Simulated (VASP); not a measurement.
## AlCl2 under several levels and settings

How do the results for AlCl2 move with the method? The steps: rough relaxation of the start cell, second relaxation, reference run, total and projected DOS (PBEsol + D4, atoms displaced), total energy, forces and stress (SCAN + D4, through ASE) and relaxing cell and atoms (r2SCAN + rVV10, through ASE). The cell is generated by rule, not measured, and may not be a known phase.

Program: VASP 6.6.1. Level of theory: PBE; plane waves and PAW (Al, Cl), in the first sound run; inputs show where later runs differ. Results are calculated unless marked as measured.

### 1. The structure

Before any relaxation, the start is as follows. The structure is tetragonal, space group I4/mmm (No. 139). Conventional cell: a = 4.553 Å, b = 4.553 Å, c = 7.131 Å, α = 90.00°, β = 90.00°, γ = 90.00°. Al has 2 Cl at 1.71 Å nearest. Cl has 1 Al at 1.71 Å nearest. Farther neighbours and most contacts between anions are not listed.

Structure file:

```xyz
3
Lattice="-2.2766 2.2766 3.5655 2.2766 -2.2766 3.5655 2.2766 2.2766 -3.5655" Properties=species:S:1:pos:R:3 pbc="T T T"
Al    0.0000    0.0000    3.5655
Cl    0.0000    0.0000    5.2736
Cl    0.0000    0.0000    1.8574
```

### 2. Rough relaxation of the start cell

The start is only an estimate, so a cheap relaxation brings it near a minimum before any careful run. PBE, the usual starting point, adds the gradient of the density.

Input file INCAR:

```
SYSTEM = AlCl2
PREC = Normal
ENCUT = 400
EDIFF = 1E-05
NELM = 60
ISMEAR = -1
SIGMA = 0.05
LREAL = .FALSE.
ALGO = Fast
GGA = PE
NBANDS = 14
LORBIT = 11
LWAVE = .FALSE.
LCHARG = .FALSE.
IBRION = 2
NSW = 40
ISIF = 3
EDIFFG = -0.04
```

Input file POSCAR:

```
AlCl2
1.0
   -2.2765565700      2.2765565700      3.5654746100
    2.2765565700     -2.2765565700      3.5654746100
    2.2765565700      2.2765565700     -3.5654746100
Al Cl
1 2
Direct
    0.5000000000      0.5000000000      0.0000000000
    0.7395361100      0.7395361100      0.0000000000
    0.2604638900      0.2604638900      0.0000000000
```

Input file KPOINTS:

```
Automatic mesh
0
Gamma
5 5 5
0 0 0
```

Potentials, in the order of the species: Al and Cl (PBE family, release 64).

Command:

```console
$ mpirun -np 1 vasp_std
```

What it wrote:

```text
[banner, memory and clock lines left out]
running    1 mpi-ranks, on    1 nodes
 distrk:  each k-point on    1 cores,    1 groups
 distr:  one band on    1 cores,    1 groups

 POSCAR found type information on POSCAR AlCl
 POSCAR found :  2 types and       3 ions
 LDA part: xc-table for (Slater+PW92), standard interpolation
 POSCAR, INCAR and KPOINTS ok, starting setup
 FFT: planning ... GRIDC
 FFT: planning ... GRID_SOFT
 FFT: planning ... GRID
 WAVECAR not read
 entering main loop
       N       E                     dE             d eps       ncg     rms          rms(c)
DAV:   1     0.924306897146E+02    0.92431E+02   -0.61088E+03   504   0.798E+02
DAV:   2     0.117036663632E+01   -0.91260E+02   -0.84820E+02   774   0.176E+02
DAV:   3    -0.490814620367E+01   -0.60785E+01   -0.60584E+01   642   0.518E+01
DAV:   4    -0.498064166289E+01   -0.72495E-01   -0.72445E-01   668   0.693E+00
DAV:   5    -0.498210776131E+01   -0.14661E-02   -0.14661E-02   660   0.941E-01    0.163E+01
RMM:   6    -0.380626644522E+01    0.11758E+01   -0.18001E+00   504   0.699E+00    0.835E+00
RMM:   7    -0.367955498503E+01    0.12671E+00   -0.15697E+00   504   0.694E+00    0.238E+00
RMM:   8    -0.367425766782E+01    0.52973E-02   -0.25661E-01   504   0.315E+00    0.104E+00
RMM:   9    -0.366243375384E+01    0.11824E-01   -0.36562E-02   504   0.118E+00    0.239E-01
RMM:  10    -0.366337566137E+01   -0.94191E-03   -0.88557E-03   510   0.619E-01    0.157E-01
RMM:  11    -0.366296958965E+01    0.40607E-03   -0.15698E-03   504   0.290E-01    0.489E-02
RMM:  12    -0.366299000536E+01   -0.20416E-04   -0.18939E-04   516   0.108E-01    0.222E-02
RMM:  13    -0.366299094615E+01   -0.94080E-06   -0.58924E-05   506   0.523E-02
   1 F= -.36629909E+01 E0= -.36581263E+01  d E =-.366299E+01
 curvature:   0.00 expect dE= 0.000E+00 dE for cont linesearch  0.000E+00
 trial: gam= 0.00000 g(F)=  0.217E+02 g(S)=  0.429E+02 ort = 0.000E+00 (trialstep = 0.100E+01)
 search vector abs. value=  0.646E+02
 bond charge predicted
       N       E                     dE             d eps       ncg     rms          rms(c)
DAV:   1    -0.468488291950E+02   -0.43186E+02   -0.12896E+03   702   0.185E+02    0.159E+02
RMM:   2    -0.984425332180E+01    0.37005E+02   -0.25457E+02   528   0.838E+01    0.278E+01
RMM:   3    -0.594693145110E+01    0.38973E+01   -0.66673E+01   506   0.466E+01    0.610E+01
RMM:   4    -0.356540254743E+01    0.23815E+01   -0.74163E+00   504   0.181E+01    0.228E+01
RMM:   5    -0.371981611528E+01   -0.15441E+00   -0.32466E+00   506   0.100E+01    0.535E+00
RMM:   6    -0.406528128162E+01   -0.34547E+00   -0.14849E+00   504   0.728E+00    0.696E+00
RMM:   7    -0.413384051862E+01   -0.68559E-01   -0.68657E-01   504   0.460E+00    0.158E+00
RMM:   8    -0.411595010454E+01    0.17890E-01   -0.75682E-02   505   0.185E+00    0.332E+00
RMM:   9    -0.411636994509E+01   -0.41984E-03   -0.44208E-02   504   0.120E+00    0.210E-01
RMM:  10    -0.411714445477E+01   -0.77451E-03   -0.65195E-03   513   0.466E-01    0.415E-01
RMM:  11    -0.411740768852E+01   -0.26323E-03   -0.14626E-03   511   0.224E-01    0.128E-01
RMM:  12    -0.411749146235E+01   -0.83774E-04   -0.55506E-04   539   0.120E-01    0.950E-02
RMM:  13    -0.411748925466E+01    0.22077E-05   -0.73192E-05   463   0.493E-02
   2 F= -.41174893E+01 E0= -.40777823E+01  d E =-.454498E+00
[... from here on, the cycles between the ionic steps are left out ...]
   3 F= -.50129935E+01 E0= -.49693988E+01  d E =-.135000E+01
   4 F= -.54709030E+01 E0= -.54243416E+01  d E =-.180791E+01
   5 F= -.72406433E+01 E0= -.72239438E+01  d E =-.357765E+01
   6 F= -.83929347E+01 E0= -.83844694E+01  d E =-.472994E+01
   7 F= -.84888800E+01 E0= -.84803025E+01  d E =-.482589E+01
   8 F= -.85335471E+01 E0= -.85256116E+01  d E =-.487056E+01
   9 F= -.85342962E+01 E0= -.85263386E+01  d E =-.487131E+01
  10 F= -.86331475E+01 E0= -.86249831E+01  d E =-.988514E-01
  11 F= -.87882243E+01 E0= -.87801960E+01  d E =-.253928E+00
  12 F= -.87437983E+01 E0= -.87362088E+01  d E =-.209502E+00
  13 F= -.88166956E+01 E0= -.88074735E+01  d E =-.282399E+00
  14 F= -.88168268E+01 E0= -.88076527E+01  d E =-.282531E+00
  15 F= -.88177986E+01 E0= -.88085152E+01  d E =-.971796E-03
  16 F= -.88189013E+01 E0= -.88094558E+01  d E =-.207449E-02
  17 F= -.88191643E+01 E0= -.88097099E+01  d E =-.263017E-03
  18 F= -.88197440E+01 E0= -.88102647E+01  d E =-.842648E-03
 curvature:  -1.77 expect dE=-0.197E-02 dE for cont linesearch -0.355E-03
 ZBRENT: increasing intervall
 opt :   0.9266  next Energy=    -8.820336 (dE=-0.143E-02)
 bond charge predicted
       N       E                     dE             d eps       ncg     rms          rms(c)
DAV:   1    -0.882674524641E+01   -0.70008E-02   -0.48055E-01   522   0.408E+00    0.539E-01
RMM:   2    -0.882034576929E+01    0.63995E-02   -0.30070E-02   504   0.112E+00    0.168E-01
RMM:   3    -0.882009807749E+01    0.24769E-03   -0.70291E-03   504   0.529E-01    0.126E-01
RMM:   4    -0.882002670557E+01    0.71372E-04   -0.72158E-04   504   0.198E-01    0.576E-02
RMM:   5    -0.882003363615E+01   -0.69306E-05   -0.23863E-04   504   0.103E-01    0.197E-02
RMM:   6    -0.882003649738E+01   -0.28612E-05   -0.61612E-05   486   0.507E-02
  19 F= -.88200365E+01 E0= -.88105196E+01  d E =-.113519E-02
 curvature:  -2.96 expect dE=-0.463E-03 dE for cont linesearch -0.118E-03
 trial: gam= 0.00000 g(F)=  0.158E-06 g(S)=  0.156E-03 ort =-0.872E-03 (trialstep = 0.259E+00)
 search vector abs. value=  0.156E-03
 reached required accuracy - stopping structural energy minimisation
```

Elapsed: 52 s, on 1 MPI rank of AMD EPYC 9R14 (Zen 4), shared host; peak memory 0.11 GiB.

Lines that name or quote the potential files are left out of all logs, and their timing lines are given in words.

OUTCAR, selected parts (step 2):

```text
ion  position               nearest neighbor table
   1  0.500  0.500  0.000-   2 1.71   3 1.71
   2  0.740  0.740  0.000-   1 1.71
   3  0.260  0.260  0.000-   1 1.71

  LATTYP: Found a body centered tetragonal cell.
 ALAT       =     4.5531131400
 C/A-ratio  =     1.5661700030

 Subroutine GETGRP returns: Found 16 space group operations
 (whereof 16 operations were pure point group operations)

The static configuration has the point symmetry D_4h.

 Found     18 irreducible k-points:

   k-points           NKPTS =     18   k-points in BZ     NKDIM =     18   number of bands    NBANDS=     14

   dimension x,y,z NGX =    24 NGY =   24 NGZ =   24
   dimension x,y,z NGXF=    48 NGYF=   48 NGZF=   48

   ENCUT  =  400.0 eV  29.40 Ry    5.42 a.u.   7.83  7.83  7.83*2*pi/ulx,y,z

   NELECT =      17.0000    total number of electrons

 k-points in reciprocal lattice and weights: Automatic mesh
   0.00000000  0.00000000  0.00000000       0.008
   0.20000000 -0.00000000  0.00000000       0.064
   0.40000000 -0.00000000  0.00000000       0.064
   0.20000000  0.20000000  0.00000000       0.064
   0.40000000  0.20000000  0.00000000       0.128
  -0.40000000  0.20000000 -0.00000000       0.128
  -0.20000000  0.20000000  0.00000000       0.032
   0.40000000  0.40000000  0.00000000       0.064
  -0.40000000  0.40000000  0.00000000       0.032
[...]
-0.40000000  0.40000000  0.40000000       0.032
  -0.40000000 -0.40000000  0.40000000       0.016

 average (electrostatic) potential at core
       1 -81.1642       2 -95.4403       3 -95.4403

 E-fermi :   1.0686

 k-point     1 :       0.0000    0.0000    0.0000
  band No.  band energies     occupation
    ...
      5      -3.0422      2.00000
      6      -3.0422      2.00000
      7      -2.4516      2.00000
      8      -2.4516      2.00000
      9      -0.2119      2.00000
     10       2.7129      0.00000
     11       2.7130      0.00000
     12       5.8636      0.00000
     13       7.3946      0.00000
     14       7.4281      0.00000

 k-point     2 :       0.2000   -0.0000    0.0000
  band No.  band energies     occupation
    ...
      5      -3.0412      2.00000
      6      -3.0189      2.00000
      7      -2.6023      2.00000
      8      -2.5420      2.00000
      9       0.3256      2.00000
     10       2.6990      0.00000
     11       2.9415      0.00000
     12       6.2550      0.00000
     13       6.9760      0.00000
     14       7.4503      0.00000

 k-point     3 :       0.4000   -0.0000    0.0000
  band No.  band energies     occupation
    ...
      4      -4.5683      2.00000
      5      -2.9980      2.00000
      6      -2.9261      2.00000
      7      -2.8431      2.00000
      8      -2.7408      2.00000
      9       1.2139      0.10367
     10       2.7089      0.00000
     11       3.3836      0.00000
     12       6.7027      0.00000
     13       7.4801      0.00000
    ...

  Total       -0.0608460     -0.0608460     -0.0481051      0.0000000      0.0000000      0.0000000
  in kB       -0.8777542     -0.8777542     -0.6939562      0.0000000      0.0000000      0.0000000
  external PRESSURE =      -0.8164882 kB  Pullay stress =       0.0000000 kB

  energy-cutoff  :      400.00
  volume of cell :      111.06
      direct lattice vectors                 reciprocal lattice vectors
    -2.692732366  2.692732366  3.829334602     0.000000000  0.185684996  0.130570987
     2.692732366 -2.692732366  3.829334602     0.185684996  0.000000000  0.130570987
     2.692732366  2.692732366 -3.829334602     0.185684996  0.185684996  0.000000000

 POSITION                                       TOTAL-FORCE (eV/Angst)
 -----------------------------------------------------------------------------------
      0.00000      0.00000      3.82933        -0.000000     -0.000000      0.000000
      0.00000      0.00000      6.02577         0.000000      0.000000     -0.001279
      0.00000      0.00000      1.63290         0.000000     -0.000000      0.001279
 -----------------------------------------------------------------------------------
    total drift:                               -0.000000     -0.000000      0.000000

  FREE ENERGIE OF THE ION-ELECTRON SYSTEM (eV)
  ---------------------------------------------------
  free  energy   TOTEN  =        -8.8200364974 eV

  energy  without entropy=       -8.8010027307  energy(sigma->0) =       -8.81051961

 reached required accuracy - stopping structural energy minimisation

 total charge
# of ion       s       p       d       tot
------------------------------------------
    1        0.506   0.205   0.000   0.711
    2        1.615   3.500   0.000   5.115
    3        1.615   3.500   0.000   5.115
--------------------------------------------------
tot          3.736   7.205   0.000  10.942

[... 3 further parts left out ...]
```

CONTCAR:

```
AlCl2
   1.00000000000000
    -2.6927323664829097    2.6927323664829097    3.8293346016107184
     2.6927323664829097   -2.6927323664829097    3.8293346016107184
     2.6927323664829097    2.6927323664829097   -3.8293346016107184
  Al              Cl
     1     2
Direct
     0.5000000000000000    0.5000000000000000    0.0000000000000000
     0.7867909828915426    0.7867909828915426    0.0000000000000000
     0.2132090171084575    0.2132090171084575    0.0000000000000000
```

This run has no spin polarisation. Its electron count is odd, so without a moment it is a metal by construction. The k-mesh is coarse for a metal. This relaxation is a rough one on cheap settings, only to bring the start near its minimum. After so large a change of volume the plane waves of the start cell no longer fit, so the final stress carries a basis-set error. The run keeps the 16 symmetry operations of its start, so it cannot find a distortion of lower symmetry.

Relaxation path:

```
step  energy less that of the first step (eV)  largest force (eV/Å)  pressure (GPa)  volume (Å³)
   1                                   0.0000               15.0039           40.09        73.92
   2                                  -0.4545                0.4064           -7.91       143.86
   3                                  -1.3500                0.4102           -6.68       132.27
   4                                  -1.8079                0.2782           -6.05       125.10
   5                                  -3.5777                0.3194           -5.58        98.96
   6                                  -4.7299                0.3428           -1.49        86.30
   7                                  -4.8259                0.6748            4.32        80.07
   8                                  -4.8706                0.1779            1.89        82.45
   9                                  -4.8713                0.2391            2.21        82.14
  10                                  -4.9702                0.1359            1.59        86.01
  11                                  -5.1252                0.0491            0.44        97.99
  12                                  -5.0808                0.1486           -0.36       123.31
  13                                  -5.1537                0.0738            0.11       106.97
  14                                  -5.1538                0.0777            0.05       107.82
  15                                  -5.1548                0.0568            0.13       108.19
  16                                  -5.1559                0.0443            0.21       109.32
  17                                  -5.1562                0.0394            0.20       109.49
  18                                  -5.1568                0.0191            0.12       110.02
  19                                  -5.1570                0.0013           -0.08       111.06
```

```
     cell as run  before   after   change
           a (Å)   4.804   5.401  +12.4 %
           b (Å)   4.804   5.401  +12.4 %
           c (Å)   4.804   5.401  +12.4 %
           α (°)  123.43  120.18   -2.6 %
           β (°)  123.43  120.18   -2.6 %
           γ (°)   84.16   89.68   +6.6 %
volume (Å³/atom)   24.64   37.02  +50.3 %
```

The atoms that moved most (Å, as changes of fractional coordinates times the final cell):

| atom | dx | dy | dz | length |
| --- | --- | --- | --- | --- |
| Cl2 | 0.000 | 0.000 | 0.362 | 0.362 |
| Cl3 | 0.000 | 0.000 | -0.362 | 0.362 |

Final coordinates:

```xyz
3
Lattice="-2.6927 2.6927 3.8293 2.6927 -2.6927 3.8293 2.6927 2.6927 -3.8293" Properties=species:S:1:pos:R:3 pbc="T T T"
Al    0.0000    0.0000    3.8293
Cl    0.0000    0.0000    6.0258
Cl    0.0000    0.0000    1.6329
```

Numbers from this step:

```yaml
electrons: 17
bands: 14
irreducible_k_points: 18
symmetry_operations: 16
free_energy_toten: -8.820 eV
energy_at_zero_smearing: -8.811 eV
fermi_energy: 1.069 eV
pressure: -0.08165 GPa
metallic: yes
scf_cycles_over_all_ionic_steps: 161
```

It ends with a largest force of 0.001 eV/Å and a pressure of -0.08 GPa.

(Part 1 of 4 ends here.)

[Lines on the potential files, build, host, timing and source positions are cut from VASP's logs without a mark.]

[Logs are printed without paths, hosts, clocks, repeated set-up lines and the standing remarks that a program may print on its own settings, such as how far it seeks lower states.]

[Hosts, paths, dates, database ids (printed as entryN), source tags and the programs' standing remarks are cut or masked in the printed files.]

[A measured line is paired with the nearest computed mode of its activity, which favours agreement.]

[In band tables of VASP the shares of atoms and orbitals are scaled to a sum of 1 inside the atoms' spheres.]
